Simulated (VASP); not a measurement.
Input:

```
CdF2
1.0
    3.88115     0.00000     0.00000
    0.00000     5.48878     0.00000
    0.00000     0.00000    26.91834
F Cd
12 6
Direct
  0.00000   0.26396   0.31810
  0.00000   0.73604   0.31810
  0.50000   0.24602   0.39284
  0.00000   0.24999   0.46327
  0.00000   0.75001   0.46327
  0.50000   0.75398   0.39284
  0.50000   0.25001   0.53673
  0.00000   0.25398   0.60716
  0.00000   0.74602   0.60716
  0.50000   0.74999   0.53673
  0.50000   0.23604   0.68190
  0.50000   0.76396   0.68190
  0.50000   0.50000   0.32539
  0.00000   0.00000   0.38798
  0.50000   0.50000   0.46573
  0.00000   0.00000   0.53427
  0.50000   0.50000   0.61202
  0.00000   0.00000   0.67461
```

The numbers are results of PBE GGA, VASP's PBE PAW potentials (set 64) (plane waves; VASP), not measurements. Run with PREC = Normal, LREAL = Auto, 450 eV cut-off, 5×4×1 Γ-centred mesh, Gaussian smearing of 0.050 eV, potentials F Cd.

Problem. Estimate the energy per atom (σ→0).

Solution. 
```json
{
  "energy per atom (σ→0)": "-3.565 eV/atom"
}
```

The cell is a thin slab with vacuum, built from CdF2 (fluorite): (110) face.
